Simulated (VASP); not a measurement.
Level of theory: PBE GGA, VASP's PBE PAW potentials (set 64) (plane waves; VASP).

The input files of a VASP run:

**INCAR**
```
SYSTEM = TaS2
PREC = Accurate
ENCUT = 300
EDIFF = 1E-6
NELM = 100
ALGO = Normal
LREAL = .FALSE.
LASPH = .TRUE.
ISMEAR = -1
SIGMA = 0.1
GGA = PE
LMAXMIX = 6
LWAVE = .FALSE.
LCHARG = .FALSE.
ISIF = 2
```

KPOINTS:
```
Automatic mesh
0
G
15 15 7
```

**POSCAR**
```
TaS2
3.382860
  1.0000000000   0.0000000000   0.0000000000
 -0.5000000000   0.8660254932   0.0000000000
  0.0000000000   0.0000000000   1.8233033587
Ta S
1 2
Direct
 -0.0060790000  -0.0086050000   0.0030010000
  0.6884590000   0.3468570000   0.7574800000
  0.3176200000   0.6617480000   0.2395200000
```

POTCAR, in this order: Ta_pv S (PBE.64 set). Program: vasp_std.

What VASP printed:

File OSZICAR:
```
       N       E                     dE             d eps       ncg     rms          rms(c)
DAV:   1     0.102929764284E+03    0.10293E+03   -0.89572E+03 25264   0.895E+02
DAV:   2    -0.202879012652E+02   -0.12322E+03   -0.12185E+03 30479   0.251E+02
DAV:   3    -0.246613501752E+02   -0.43734E+01   -0.43356E+01 32279   0.486E+01
DAV:   4    -0.247116793667E+02   -0.50329E-01   -0.50253E-01 31345   0.551E+00
DAV:   5    -0.247127179282E+02   -0.10386E-02   -0.10383E-02 33148   0.719E-01    0.210E+01
DAV:   6    -0.232098674273E+02    0.15029E+01   -0.75375E+00 27966   0.178E+01    0.115E+01
DAV:   7    -0.231027270685E+02    0.10714E+00   -0.73828E-01 28687   0.535E+00    0.454E+00
DAV:   8    -0.230946807296E+02    0.80463E-02   -0.12100E-01 31396   0.240E+00    0.889E-01
DAV:   9    -0.230927994083E+02    0.18813E-02   -0.86327E-03 30528   0.671E-01    0.403E-01
DAV:  10    -0.230927408145E+02    0.58594E-04   -0.28507E-03 31774   0.353E-01    0.942E-02
DAV:  11    -0.230927793679E+02   -0.38553E-04   -0.15889E-04 32810   0.866E-02    0.362E-02
DAV:  12    -0.230928133021E+02   -0.33934E-04   -0.43607E-05 30164   0.508E-02    0.225E-02
DAV:  13    -0.230928153271E+02   -0.20250E-05   -0.12249E-05 32817   0.246E-02    0.282E-03
DAV:  14    -0.230928155975E+02   -0.27039E-06   -0.70201E-07 21851   0.657E-03
   1 F= -.23092816E+02 E0= -.23067451E+02  d E =-.507288E-01
```

**OUTCAR**
```
------------------------ aborting loop because EDIFF is reached ----------------------------------------
  FORCE on cell =-STRESS in cart. coord.  units (eV):
  Direction    XX          YY          ZZ          XY          YZ          ZX
  --------------------------------------------------------------------------------------
  Total        0.6626237      1.2124600      2.2521907     -0.5458022      0.6262910      1.1527407
  in kB       17.3674425     31.7787133     59.0301726    -14.3055368     16.4151587     30.2134650
  external PRESSURE =      36.0587762 kB  Pullay stress =       0.0000000 kB
  volume of cell :       61.13
      direct lattice vectors                 reciprocal lattice vectors
     3.382860000  0.000000000  0.000000000     0.295607858  0.170669259  0.000000000
    -1.691430000  2.929643000  0.000000000     0.000000000  0.341338518  0.000000000
     0.000000000  0.000000000  6.167980000     0.000000000  0.000000000  0.162127633
 POSITION                                       TOTAL-FORCE (eV/Angst)
 -----------------------------------------------------------------------------------
      1.68542      2.90443      0.01851        -0.018925      0.301776     -0.606967
      1.74228      1.01617      4.67212        -0.384814     -0.362314     -0.419860
     -0.04484      1.93869      1.47735         0.403739      0.060538      1.026827
 -----------------------------------------------------------------------------------
    total drift:                               -0.000088     -0.000032      0.000532
  FREE ENERGIE OF THE ION-ELECTRON SYSTEM (eV)
  ---------------------------------------------------
  free  energy   TOTEN  =       -23.0928155975 eV

  energy  without entropy=      -23.0420868254  energy(sigma->0) =      -23.06745121
```
(Selected blocks of OUTCAR.)

### OUTCAR
```
 val. band max:        4.9772904610   @ k =  -0.1333   0.3333   0.1429

 cond. band min:       4.9791091137   @ k =   0.4667   0.4000   0.1429


 Fermi energy:         4.9774020786

 k-point     1 :       0.0000    0.0000    0.0000
  band No.  band energies     occupation
      1     -30.3751      2.00000
      2     -30.3708      2.00000
      3     -30.3538      2.00000
      4      -9.9452      2.00000
      5      -8.1228      2.00000
      6      -1.7053      2.00000
      7       0.7895      2.00000
      8       0.8915      2.00000
      9       3.3226      2.00000
     10       4.0509      1.99981
     11       4.1221      1.99961
     12       4.9688      1.04294
     13       5.1022      0.44617
     14       5.2831      0.08983
     15       8.7506      0.00000

 k-point     2 :       0.0667    0.0000    0.0000
  band No.  band energies     occupation
      1     -30.3797      2.00000
      2     -30.3738      2.00000
      3     -30.3582      2.00000
      4      -9.8806      2.00000
      5      -8.1197      2.00000
      6      -1.6275      2.00000
      7       0.7505      2.00000
      8       0.8194      2.00000
      9       3.3918      2.00000
     10       3.5927      2.00000
     11       3.8154      1.99998
     12       5.0453      0.67289
     13       5.2756      0.09651
     14       5.5298      0.00795
     15       8.5958      0.00000

 k-point     3 :       0.0000    0.0667    0.0000
  band No.  band energies     occupation
      1     -30.3818      2.00000
      2     -30.3747      2.00000
      3     -30.3555      2.00000
      4      -9.8780      2.00000
      5      -8.1235      2.00000
      6      -1.6248      2.00000
      7       0.6791      2.00000
      8       0.9095      2.00000
      9       3.4050      2.00000
     10       3.5151      2.00000
     11       3.8245      1.99998
     12       5.0686      0.57322
     13       5.3986      0.02921
     14       5.4377      0.01984
     15       8.6591      0.00000
...
```

At this cut-off the stress carries a Pulay error, which pulls relaxed volumes low. Unless said otherwise, spin-orbit coupling is left out, though it shifts the bands of the heavy elements here.

The structure comes from a computed database's TaS2 entry (P-3m1); how it stands against other phases isn't given here. The cell was not relaxed at this level, atoms are displaced from their ideal sites. The electron count is odd and the run is not spin-polarised, which forces a metal.
